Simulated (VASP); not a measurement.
These are PBEsol GGA, VASP's PBE PAW potentials (set 64) (plane waves; VASP) values and carry that method's errors.

The input files of a VASP run:

### POSCAR
```
NaF
1
    0.0000000000     2.3150000000     2.3150000000
    2.3150000000     0.0000000000     2.3150000000
    2.3150000000     2.3150000000     0.0000000000
Na F
1 1
Direct
  0.0000000000   0.0000000000   0.0000000000
  0.5000000000   0.5000000000   0.5000000000
```

**KPOINTS**
```
Automatic
0
G
  10 10 10
```

INCAR:
```
SIGMA = 0.05   ! width (eV)
ENCUT = 620   ! plane-wave cut-off (eV)
LREAL = F   ! projection in real space or not
GGA = PS
PREC = Accurate
LCHARG = F
ISIF = 3   ! ions, shape and volume
EDIFFG = -0.02   ! ionic stop
IBRION = 2   ! conjugate gradients
NSW = 40
ISMEAR = 0   ! Gaussian
NELM = 100
LWAVE = F
LASPH = T   ! aspherical one-centre terms
ALGO = Normal   ! blocked Davidson
EDIFF = 1E-6   ! SCF stop (eV)
SYSTEM = NaF
```

POTCAR, in this order: Na_pv F (PBE.64 set). Program: vasp_std.

The resulting files:

File OSZICAR:
```
       N       E                     dE             d eps       ncg     rms          rms(c)
DAV:   1     0.120833819384E+03    0.12083E+03   -0.89998E+03  1043   0.176E+03
DAV:   2    -0.255210756436E+01   -0.12339E+03   -0.11471E+03  1128   0.397E+02
DAV:   3    -0.946756202886E+01   -0.69155E+01   -0.68934E+01  1193   0.948E+01
DAV:   4    -0.953872720462E+01   -0.71165E-01   -0.71155E-01  1127   0.103E+01
DAV:   5    -0.953947561068E+01   -0.74841E-03   -0.74840E-03  1184   0.110E+00    0.490E+00
DAV:   6    -0.878751255526E+01    0.75196E+00   -0.32330E+00  1238   0.185E+01    0.183E+00
DAV:   7    -0.877195427012E+01    0.15558E-01   -0.30177E-02  1058   0.267E+00    0.102E+00
DAV:   8    -0.877044913459E+01    0.15051E-02   -0.25707E-02  1076   0.441E+00    0.127E-01
DAV:   9    -0.877110709256E+01   -0.65796E-03   -0.40803E-03  1166   0.746E-01    0.878E-02
DAV:  10    -0.877101034988E+01    0.96743E-04   -0.76685E-04  1106   0.369E-01    0.137E-02
DAV:  11    -0.877101264239E+01   -0.22925E-05   -0.38059E-05  1115   0.154E-01    0.439E-03
DAV:  12    -0.877101299186E+01   -0.34948E-06   -0.44613E-06  1154   0.338E-02
   1 F= -.87710130E+01 E0= -.87710130E+01  d E =-.877101E+01
```

### OUTCAR
```
------------------------ aborting loop because EDIFF is reached ----------------------------------------
  FORCE on cell =-STRESS in cart. coord.  units (eV):
  Direction    XX          YY          ZZ          XY          YZ          ZX
  --------------------------------------------------------------------------------------
  Total       -0.0359114     -0.0359114     -0.0359114      0.0000000      0.0000000      0.0000000
  in kB       -2.3187789     -2.3187789     -2.3187789      0.0000000      0.0000000      0.0000000
  external PRESSURE =      -2.3187789 kB  Pullay stress =       0.0000000 kB
  volume of cell :       24.81
      direct lattice vectors                 reciprocal lattice vectors
     0.000000000  2.315000000  2.315000000    -0.215982721  0.215982721  0.215982721
     2.315000000  0.000000000  2.315000000     0.215982721 -0.215982721  0.215982721
     2.315000000  2.315000000  0.000000000     0.215982721  0.215982721 -0.215982721
  FREE ENERGIE OF THE ION-ELECTRON SYSTEM (eV)
  ---------------------------------------------------
  free  energy   TOTEN  =        -8.7710129919 eV

  energy  without entropy=       -8.7710129919  energy(sigma->0) =       -8.77101299

 reached required accuracy - stopping structural energy minimisation
```
(Selected blocks of OUTCAR.)

**OUTCAR**
```
 val. band max:       -2.1685068153   @ k =   0.0000   0.0000   0.0000

 cond. band min:       4.0076755265   @ k =   0.0000   0.0000   0.0000


 Fermi energy:        -1.9431288743

 k-point     1 :       0.0000    0.0000    0.0000
  band No.  band energies     occupation
      1     -21.2300      2.00000
      2     -20.9281      2.00000
      3     -20.9281      2.00000
      4     -20.9281      2.00000
      5      -2.1685      2.00000
      6      -2.1685      2.00000
      7      -2.1685      2.00000
      8       4.0077      0.00000
      9      16.6951      0.00000
     10      16.6951      0.00000
     11      16.6951      0.00000

 k-point     2 :       0.1000    0.0000    0.0000
  band No.  band energies     occupation
      1     -21.3643      2.00000
      2     -20.9293      2.00000
      3     -20.9293      2.00000
      4     -20.7801      2.00000
      5      -2.3709      2.00000
      6      -2.1937      2.00000
      7      -2.1937      2.00000
      8       4.3693      0.00000
      9      15.3740      0.00000
     10      16.8519      0.00000
     11      16.8519      0.00000

 k-point     3 :       0.2000    0.0000    0.0000
  band No.  band energies     occupation
      1     -21.5543      2.00000
      2     -20.9325      2.00000
      3     -20.9325      2.00000
      4     -20.5540      2.00000
      5      -2.8348      2.00000
      6      -2.2596      2.00000
      7      -2.2596      2.00000
      8       5.2964      0.00000
      9      13.6042      0.00000
     10      17.2460      0.00000
     11      17.2460      0.00000

 k-point     4 :       0.3000    0.0000    0.0000
  band No.  band energies     occupation
      1     -21.7069      2.00000
      2     -20.9363      2.00000
      3     -20.9363      2.00000
      4     -20.3562      2.00000
      5      -3.3209      2.00000
      6      -2.3395      2.00000
      7      -2.3395      2.00000
      8       6.5043      0.00000
      9      12.1053      0.00000
...
```

The compound is NaF in the rock salt structure. The cell relaxation met its stopping criterion at the first step, so the lattice stayed at its starting value, with a pressure of -2.3 kB left.
